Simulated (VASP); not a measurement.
```xyz
3
Lattice="1.7944 -3.1079 0.0000 1.7944 3.1079 0.0000 0.0000 0.0000 5.9074" Properties=species:S:1:pos:R:3 pbc="T T T"
Hf     0.0000     0.0000     5.9074
S      1.7944     1.0360     1.4460
S      1.7944    -1.0360     4.4615
```

Level of theory: PBEsol GGA, VASP's PBE PAW potentials (set 64) (plane waves; VASP). Settings: 480 eV cut-off, 10×10×6 Γ-centred mesh, Gaussian smearing of 0.050 eV, potentials Hf_pv S.

Without a dispersion term in the relaxation, distances and binding between the weakly bound layers, chains or molecules are unreliable, and so is what depends on them. Unless said otherwise, spin-orbit coupling is left out, though it shifts the bands of the heavy elements here.

Each row applies one change to this cell, which was relaxed at other settings and keeps the small stress of the first row; at a fixed cut-off the stress holds a Pulay part, so it need not integrate to ΔE exactly. Stress is in GPa, positive when the cell is compressed.

```csv
change,ΔE (meV/atom),σxx,σyy,σzz,"largest shear component, with its sign (GPa)"
none,0.0,-0.06,-0.06,0.11,0.00
isotropic strain of +0.5 % with the ions relaxed,0.6,-0.93,-0.93,-0.07,0.00
isotropic strain of -0.5 % with the ions relaxed,0.7,0.78,0.78,0.20,0.00
isotropic strain of +1.0 % with the ions relaxed,2.3,-1.69,-1.69,-0.13,0.00
isotropic strain of -1.0 % with the ions relaxed,2.7,1.70,1.70,0.37,0.00
isotropic strain of +1.5 % with the ions relaxed,(withheld),(withheld),(withheld),(withheld),(withheld)
isotropic strain of -1.5 % with the ions relaxed,6.1,2.67,2.67,0.59,0.00
isotropic strain of +2.0 % with the ions relaxed,9.3,-3.15,-3.15,-0.30,0.00
isotropic strain of -2.0 % with the ions relaxed,10.9,3.70,3.70,0.85,0.00
isotropic strain of +2.5 % with the ions relaxed,14.3,-3.81,-3.81,-0.34,0.00
isotropic strain of -2.5 % with the ions relaxed,(withheld),(withheld),(withheld),(withheld),(withheld)
isotropic strain of +3.0 % with the ions relaxed,20.4,-4.44,-4.44,-0.37,0.00
isotropic strain of -3.0 % with the ions relaxed,25.2,5.94,5.94,1.51,0.00
```

Q: What belongs in the gaps?

A: 
- isotropic strain of +1.5 % with the ions relaxed, ΔE (meV/atom): 5.2
- isotropic strain of +1.5 % with the ions relaxed, σxx: -2.45
- isotropic strain of +1.5 % with the ions relaxed, σyy: -2.45
- isotropic strain of +1.5 % with the ions relaxed, σzz: -0.25
- isotropic strain of +1.5 % with the ions relaxed, largest shear component, with its sign (GPa): 0.00
- isotropic strain of -2.5 % with the ions relaxed, ΔE (meV/atom): 17.2
- isotropic strain of -2.5 % with the ions relaxed, σxx: 4.79
- isotropic strain of -2.5 % with the ions relaxed, σyy: 4.79
- isotropic strain of -2.5 % with the ions relaxed, σzz: 1.15
- isotropic strain of -2.5 % with the ions relaxed, largest shear component, with its sign (GPa): 0.00

Failed runs are left out, and for metals the shear rows, which the mesh's noise covers.

The compound is HfS2 in the 1T layered structure.
